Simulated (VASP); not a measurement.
Given:

```xyz
2
Lattice="2.8856 0.0000 0.0000 0.0000 2.8856 0.0000 0.0000 0.0000 3.6182" Properties=species:S:1:pos:R:3 pbc="T T T"
Cu     0.0000     0.0000     0.0000
Au     1.4428     1.4428     1.8091
```

These are PBEsol GGA, VASP's PBE PAW potentials (set 64) (plane waves; VASP) values and carry that method's errors. Settings: 520 eV cut-off, 13×13×10 Γ-centred mesh, first-order Methfessel-Paxton smearing of 0.10 eV, potentials Cu Au.

**Question.** The ions and cell shape at fixed volume are relaxed. What does this cell relax into?

**Answer.** 
```xyz
2
Lattice="2.8284 0.0000 0.0000 0.0000 2.8284 0.0000 0.0000 0.0000 3.7660" Properties=species:S:1:pos:R:3 pbc="T T T"
Cu     0.0000     0.0000     0.0000
Au     1.4142     1.4142     1.8830
```
Space group P4/mmm (123), at a tolerance of 0.03 Å.

**Question.** How much energy does the relaxation gain?

**Answer.** The energy (σ→0) changes by -3.6 meV/atom, in 7 ionic steps.

```json
[
 {"step": "1", "E(σ→0) (eV)": "-8.3034", "max force (eV/Å)": "0.000", "pressure (GPa)": "-8.37", "volume (Å³)": "30.13"},
 {"step": "2", "E(σ→0) (eV)": "-8.3035", "max force (eV/Å)": "0.000", "pressure (GPa)": "-8.40", "volume (Å³)": "30.13"},
 {"step": "3", "E(σ→0) (eV)": "-8.3037", "max force (eV/Å)": "0.000", "pressure (GPa)": "-8.35", "volume (Å³)": "30.13"},
 {"step": "4", "E(σ→0) (eV)": "-8.3048", "max force (eV/Å)": "0.000", "pressure (GPa)": "-8.36", "volume (Å³)": "30.13"},
 {"step": "5", "E(σ→0) (eV)": "-8.3090", "max force (eV/Å)": "0.000", "pressure (GPa)": "-8.40", "volume (Å³)": "30.13"},
 {"step": "6", "E(σ→0) (eV)": "-8.3091", "max force (eV/Å)": "0.000", "pressure (GPa)": "-8.27", "volume (Å³)": "30.13"},
 {"step": "7", "E(σ→0) (eV)": "-8.3105", "max force (eV/Å)": "0.000", "pressure (GPa)": "-8.49", "volume (Å³)": "30.13"}
]
```

The compound is CuAu in the L1_0 structure. This cell is one point of a volume scan, at 1.06 of the reference volume. Symmetry was kept, so distortions that lower it aren't found.
